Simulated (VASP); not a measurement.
These are PBEsol GGA, VASP's PBE PAW potentials (set 64) (plane waves; VASP 6.6.1) values and carry that method's errors.

A VASP calculation is set up with these files.

KPOINTS:
```
Automatic mesh
0
Gamma
8 8 8
0 0 0
```

### INCAR
```
ALGO = Normal
EDIFF = 1E-7
ENCUT = 480
GGA = PS
ISIF = 2
ISMEAR = 0
LASPH = .TRUE.
LCHARG = .FALSE.
LMAXMIX = 6
LREAL = .FALSE.
LWAVE = .FALSE.
NELM = 100
PREC = Accurate
SIGMA = 0.05
SYSTEM = EuS
```

POSCAR:
```
EuS
4.0850890
  0.0000000000   0.7071067612   0.7071067612
  0.7071067612   0.0000000000   0.7071067612
  0.7071067612   0.7071067612   0.0000000000
Eu S
1 1
direct
  0.0000000000   0.0000000000   0.0000000000
  0.5000000000   0.5000000000   0.5000000000
```

POTCAR, in this order: Eu_2 S (PBE.64 set). Program: vasp_std.

The 4f electrons are frozen in the core of the lanthanide potential, so 4f levels, which can set the real gap, and their magnetism are missing.

Problem. What does the run give for the energy per atom (σ→0), band gap (on the k-mesh)?

Solution. 
```yaml
energy per atom (σ→0): -5666 meV/atom
band gap (on the k-mesh): 1.73 eV
```

OSZICAR:
```
...
DAV:   7    -0.113334834026E+02   -0.10053E-01   -0.14943E-01  1099   0.262E+00    0.250E+00
DAV:   8    -0.113309075569E+02    0.25758E-02   -0.25635E-02  1033   0.110E+00    0.823E-02
DAV:   9    -0.113310462835E+02   -0.13873E-03   -0.60331E-04   808   0.215E-01    0.971E-02
DAV:  10    -0.113311464274E+02   -0.10014E-03   -0.16484E-04  1033   0.988E-02    0.514E-02
DAV:  11    -0.113311405517E+02    0.58758E-05   -0.47914E-05  1033   0.432E-02    0.163E-02
DAV:  12    -0.113311405976E+02   -0.45959E-07   -0.18525E-06  1054   0.120E-02    0.319E-03
DAV:  13    -0.113311406080E+02   -0.10387E-07   -0.34980E-08   570   0.171E-03
   1 F= -.11331141E+02 E0= -.11331141E+02  d E =-.374040E-12
```

The compound is EuS in the rock salt structure. It was relaxed first, which changed the volume by -9 %.
